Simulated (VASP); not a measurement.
Level of theory: PBE GGA, VASP's PBE PAW potentials (set 64) (plane waves; VASP).

VASP input:

INCAR:
```
# general
SYSTEM =Ni3Si(100) slab
PREC   =Normal
ENCUT  =400
LREAL  =.False.
LASPH  =.True.   # aspherical one-centre terms

# electronic loop
EDIFF  =1E-6
NELM   =100   # most electronic steps
NELMIN =4
ALGO   =Normal   # blocked Davidson
LMAXMIX=4   # l cut-off of mixed one-centre charges

# smearing
ISMEAR =1   # Methfessel-Paxton
SIGMA  =0.1   # width (eV)

# functional
GGA    =PE

# output
LWAVE  =.False.
LCHARG =.False.
LORBIT =11   # lm-projected
LVHAR  =.True.

# other
LDIPOL =.True.
IDIPOL =3
DIPOL  =0.5 0.5 0.5
```

**POSCAR**
```
Ni3Si(100) slab
1
    3.5058450972     0.0000000000     0.0000000000
    0.0000000000     3.5058450972     0.0000000000
    0.0000000000     0.0000000000    29.0056243942
Si Ni
4 12
Direct
  0.0000000000   1.0000000000   0.2932345961
  0.0000000000   1.0000000000   0.4113376578
  0.0000000000   1.0000000000   0.5318714524
  0.0000000000   1.0000000000   0.6532215702
  0.5000000000   0.5000000000   0.2856359460
  0.0000000000   0.5000000000   0.3479787089
  0.5000000000   0.0000000000   0.3479787089
  0.5000000000   0.5000000000   0.4080758506
  0.0000000000   0.5000000000   0.4694693360
  0.5000000000   0.0000000000   0.4694693360
  0.5000000000   0.5000000000   0.5298814033
  0.0000000000   0.5000000000   0.5910903623
  0.5000000000   0.0000000000   0.5910903623
  0.5000000000   0.5000000000   0.6511024652
  0.0000000000   0.5000000000   0.7092811220
  0.5000000000   0.0000000000   0.7092811220
```

KPOINTS:
```
Automatic mesh
0
Gamma
8 8 1
0 0 0
```

POTCAR, in this order: Si Ni (PBE.64 set). Program: vasp_std. Read from the step before: WAVECAR.

Output

### OSZICAR
```
       N       E                     dE             d eps       ncg     rms          rms(c)
DAV:   1    -0.100322327776E+03   -0.10032E+03   -0.59067E+01  4720   0.550E+01    0.341E+01
DAV:   2    -0.413657210226E+04   -0.40362E+04   -0.37967E+04  4472   0.153E+03    0.915E+02
DAV:   3    -0.317074536466E+04    0.96583E+03   -0.36242E+03  3924   0.403E+02    0.524E+02
DAV:   4     0.135458621947E+02    0.31843E+04   -0.15286E+04  4135   0.380E+02    0.256E+02
DAV:   5    -0.108290942635E+03   -0.12184E+03   -0.20152E+03  3019   0.192E+02    0.594E+01
DAV:   6    -0.116244581544E+03   -0.79536E+01   -0.30745E+02  2915   0.144E+02    0.432E+01
DAV:   7    -0.124851279803E+03   -0.86067E+01   -0.93107E+01  3002   0.625E+01    0.320E+01
DAV:   8    -0.120638634257E+03    0.42126E+01   -0.65392E+01  3130   0.637E+01    0.360E+01
DAV:   9    -0.117465755641E+03    0.31729E+01   -0.60487E+01  2836   0.517E+01    0.280E+01
DAV:  10    -0.115043212165E+03    0.24225E+01   -0.32097E+01  3172   0.817E+01    0.304E+01
DAV:  11    -0.104017438507E+03    0.11026E+02   -0.44504E+01  2962   0.518E+01    0.173E+01
DAV:  12    -0.101510460326E+03    0.25070E+01   -0.15074E+01  3002   0.448E+01    0.181E+01
DAV:  13    -0.100030472900E+03    0.14800E+01   -0.57358E+00  2746   0.319E+01    0.893E+00
DAV:  14    -0.976257439244E+02    0.24047E+01   -0.77843E+00  3108   0.242E+01    0.970E+00
DAV:  15    -0.967887815531E+02    0.83696E+00   -0.16396E+00  2772   0.155E+01    0.972E+00
DAV:  16    -0.955722869212E+02    0.12165E+01   -0.99863E-01  2644   0.102E+01    0.792E+00
DAV:  17    -0.948053692570E+02    0.76692E+00   -0.29460E-01  3060   0.803E+00    0.842E+00
DAV:  18    -0.937666948353E+02    0.10387E+01   -0.45434E-01  2740   0.105E+01    0.748E+00
DAV:  19    -0.925439443597E+02    0.12228E+01   -0.82874E-01  2556   0.757E+00    0.691E+00
DAV:  20    -0.921367405518E+02    0.40720E+00   -0.27268E-01  2794   0.529E+00    0.635E+00
DAV:  21    -0.920637028054E+02    0.73038E-01   -0.10408E-01  3257   0.368E+00    0.575E+00
DAV:  22    -0.915147082824E+02    0.54899E+00   -0.19040E-01  2770   0.287E+00    0.505E+00
DAV:  23    -0.913493459452E+02    0.16536E+00   -0.70964E-02  2832   0.170E+00    0.452E+00
DAV:  24    -0.912124342562E+02    0.13691E+00   -0.76235E-02  2947   0.174E+00    0.370E+00
DAV:  25    -0.911570825955E+02    0.55352E-01   -0.57752E-02  3426   0.215E+00    0.294E+00
DAV:  26    -0.911510036953E+02    0.60789E-02   -0.10989E-01  3463   0.274E+00    0.206E+00
DAV:  27    -0.911257625865E+02    0.25241E-01   -0.90824E-02  2681   0.185E+00    0.186E+00
DAV:  28    -0.911287083834E+02   -0.29458E-02   -0.13211E-02  2903   0.109E+00    0.169E+00
DAV:  29    -0.911267626036E+02    0.19458E-02   -0.26749E-03  2967   0.522E-01    0.157E+00
DAV:  30    -0.911378340923E+02   -0.11071E-01   -0.55083E-03  3103   0.595E-01    0.154E+00
DAV:  31    -0.911252636935E+02    0.12570E-01   -0.59668E-03  3036   0.659E-01    0.123E+00
DAV:  32    -0.911265308458E+02   -0.12672E-02   -0.20728E-03  2842   0.413E-01    0.109E+00
DAV:  33    -0.911257400264E+02    0.79082E-03   -0.41990E-04  2593   0.152E-01    0.107E+00
DAV:  34    -0.911240053123E+02    0.17347E-02   -0.17313E-04  3345   0.129E-01    0.101E+00
DAV:  35    -0.911163608682E+02    0.76444E-02   -0.36946E-03  3127   0.535E-01    0.725E-01
DAV:  36    -0.911159727225E+02    0.38815E-03   -0.70178E-04  2945   0.177E-01    0.640E-01
DAV:  37    -0.911157564775E+02    0.21625E-03   -0.83183E-05  2706   0.603E-02    0.627E-01
DAV:  38    -0.911155952620E+02    0.16122E-03   -0.26212E-05  3603   0.725E-02    0.593E-01
DAV:  39    -0.911139495786E+02    0.16457E-02   -0.64583E-04  3235   0.254E-01    0.500E-01
DAV:  40    -0.911138248409E+02    0.12474E-03   -0.83204E-04  3117   0.334E-01    0.333E-01
DAV:  41    -0.911135668706E+02    0.25797E-03   -0.23119E-04  3473   0.111E-01    0.285E-01
DAV:  42    -0.911134785550E+02    0.88316E-04   -0.41076E-05  2566   0.457E-02    0.269E-01
DAV:  43    -0.911135737899E+02   -0.95235E-04   -0.16885E-05  2551   0.285E-02    0.262E-01
DAV:  44    -0.911133777753E+02    0.19601E-03   -0.27467E-05  3510   0.706E-02    0.232E-01
DAV:  45    -0.911132186419E+02    0.15913E-03   -0.27963E-05  3448   0.498E-02    0.213E-01
DAV:  46    -0.911131176750E+02    0.10097E-03   -0.10214E-05  2754   0.184E-02    0.204E-01
DAV:  47    -0.911127225784E+02    0.39510E-03   -0.34328E-03  3255   0.655E-01    0.358E-01
DAV:  48    -0.911125918222E+02    0.13076E-03   -0.65320E-04  2670   0.267E-01    0.284E-01
DAV:  49    -0.911124794679E+02    0.11235E-03   -0.14203E-04  3864   0.114E-01    0.240E-01
DAV:  50    -0.911124269414E+02    0.52527E-04   -0.42770E-05  2703   0.410E-02    0.223E-01
DAV:  51    -0.911124280341E+02   -0.10927E-05   -0.43861E-06  2436   0.163E-02    0.224E-01
DAV:  52    -0.911120911442E+02    0.33689E-03   -0.80935E-04  3140   0.416E-01    0.876E-02
DAV:  53    -0.911121161543E+02   -0.25010E-04   -0.18589E-04  2911   0.107E-01    0.909E-02
DAV:  54    -0.911121071955E+02    0.89589E-05   -0.39332E-05  2974   0.580E-02    0.100E-01
DAV:  55    -0.911120841917E+02    0.23004E-04   -0.54319E-05  2714   0.599E-02    0.107E-01
DAV:  56    -0.911121027341E+02   -0.18542E-04   -0.42157E-05  2929   0.506E-02    0.113E-01
DAV:  57    -0.911121773607E+02   -0.74627E-04   -0.69866E-05  2581   0.576E-02    0.129E-01
DAV:  58    -0.911121875266E+02   -0.10166E-04   -0.13741E-05  2652   0.270E-02    0.118E-01
DAV:  59    -0.911121995852E+02   -0.12059E-04   -0.80031E-06  2572   0.245E-02    0.109E-01
DAV:  60    -0.911122069697E+02   -0.73845E-05   -0.47409E-06  1828   0.151E-02    0.103E-01
DAV:  61    -0.911122018905E+02    0.50792E-05   -0.93042E-06  2621   0.176E-02    0.893E-02
DAV:  62    -0.911122011421E+02    0.74834E-06   -0.15368E-06  1549   0.132E-02
   1 F= -.91112201E+02 E0= -.91111659E+02  d E =-.162608E-02
```

### OUTCAR
```
------------------------ aborting loop because EDIFF is reached ----------------------------------------
  FORCE on cell =-STRESS in cart. coord.  units (eV):
  Direction    XX          YY          ZZ          XY          YZ          ZX
  --------------------------------------------------------------------------------------
  Total       -3.3035503     -3.3035503     -1.3971852      0.0000000      0.0000000      0.0000000
  in kB      -14.8464915    -14.8464915     -6.2790925      0.0000000      0.0000000      0.0000000
  external PRESSURE =     -11.9906919 kB  Pullay stress =       0.0000000 kB
  volume of cell :      356.51
      direct lattice vectors                 reciprocal lattice vectors
     3.505845097  0.000000000  0.000000000     0.285237930  0.000000000  0.000000000
     0.000000000  3.505845097  0.000000000     0.000000000  0.285237930  0.000000000
     0.000000000  0.000000000 29.005624394     0.000000000  0.000000000  0.034476072
 POSITION                                       TOTAL-FORCE (eV/Angst)
 -----------------------------------------------------------------------------------
      0.00000      0.00000      8.50545         0.000000     -0.000000      0.014614
      0.00000      0.00000     11.93111         0.000000     -0.000000      0.014199
      0.00000      0.00000     15.42726         0.000000     -0.000000     -0.006565
      0.00000      0.00000     18.94710         0.000000     -0.000000     -0.002731
      1.75292      1.75292      8.28505         0.000000     -0.000000      0.008285
      0.00000      1.75292     10.09334         0.000000      0.000000      0.001889
      1.75292      0.00000     10.09334        -0.000000     -0.000000      0.001889
      1.75292      1.75292     11.83649         0.000000     -0.000000      0.014459
      0.00000      1.75292     13.61725         0.000000     -0.000000      0.015081
      1.75292      0.00000     13.61725        -0.000000     -0.000000      0.015081
      1.75292      1.75292     15.36954         0.000000     -0.000000     -0.008938
      0.00000      1.75292     17.14495         0.000000     -0.000000     -0.002538
      1.75292      0.00000     17.14495         0.000000     -0.000000     -0.002538
      1.75292      1.75292     18.88563        -0.000000     -0.000000     -0.012147
      0.00000      1.75292     20.57314         0.000000      0.000000     -0.025020
      1.75292      0.00000     20.57314         0.000000      0.000000     -0.025020
 -----------------------------------------------------------------------------------
    total drift:                                0.000000      0.000000      0.033049
  FREE ENERGIE OF THE ION-ELECTRON SYSTEM (eV)
  ---------------------------------------------------
  free  energy   TOTEN  =       -91.1122011421 eV

  energy  without entropy=      -91.1105750639  energy(sigma->0) =      -91.11165912

 total charge

# of ion       s       p       d       tot
------------------------------------------
    1        0.769   0.816   0.000   1.586
    2        0.724   0.828   0.000   1.552
    3        0.727   0.822   0.000   1.549
    4        0.730   0.833   0.000   1.563
    5        0.405   0.377   8.437   9.219
    6        0.486   0.578   8.420   9.484
    7        0.486   0.578   8.420   9.484
    8        0.481   0.563   8.411   9.455
    9        0.483   0.569   8.410   9.462
   10        0.483   0.569   8.410   9.462
   11        0.481   0.562   8.410   9.453
   12        0.482   0.566   8.409   9.457
   13        0.482   0.566   8.409   9.457
   14        0.499   0.576   8.412   9.487
   15        0.475   0.394   8.414   9.283
   16        0.475   0.394   8.414   9.283
--------------------------------------------------
tot          8.669   9.593 100.976 119.238
```
(Selected blocks of OUTCAR.)

File OUTCAR:
```
 val. band max:        2.8530795097   @ k =   0.3750   0.0000   0.0000

 cond. band min:       2.8676656802   @ k =   0.2500   0.1250   0.0000


 Fermi energy:         2.8547933018

 k-point     1 :       0.0000    0.0000    0.0000
  band No.  band energies     occupation
      1      -8.9893      2.00000
      2      -8.5362      2.00000
      3      -7.8245      2.00000
      4      -7.1320      2.00000
      5      -4.3475      2.00000
      6      -3.2447      2.00000
      7      -2.2216      2.00000
      8      -1.9237      2.00000
      9      -1.7113      2.00000
     10      -1.3241      2.00000
     11      -1.1798      2.00000
     12      -1.1221      2.00000
     13      -1.0584      2.00000
     14      -1.0584      2.00000
     15      -0.8392      2.00000
     16      -0.8392      2.00000
     17      -0.8133      2.00000
     18      -0.7754      2.00000
     19      -0.7100      2.00000
     20      -0.7100      2.00000
     21      -0.6258      2.00000
     22      -0.5562      2.00000
     23      -0.3717      2.00000
     24      -0.3520      2.00000
     25      -0.2088      2.00000
     26      -0.2088      2.00000
     27      -0.0145      2.00000
     28       0.0185      2.00000
     29       0.5924      2.00000
     30       0.5924      2.00000
     31       0.7641      2.00000
     32       0.7641      2.00000
     33       0.7673      2.00000
     34       0.7796      2.00000
     35       0.9734      2.00000
     36       0.9763      2.00000
     37       0.9763      2.00000
     38       1.0280      2.00000
     39       1.1202      2.00000
     40       1.2582      2.00000
     41       1.2582      2.00000
     42       1.3185      2.00000
     43       1.3647      2.00000
     44       1.5118      2.00000
     45       1.6287      2.00000
     46       1.6287      2.00000
     47       1.6410      2.00000
     48       1.7723      2.00000
     49       1.8043      2.00000
     50       1.8317      2.00000
     51       1.8317      2.00000
...
```

The cell is a thin slab with vacuum, built from Ni3Si (L1_2): (100) face. The run is not spin-polarised, so no magnetic state was tried.
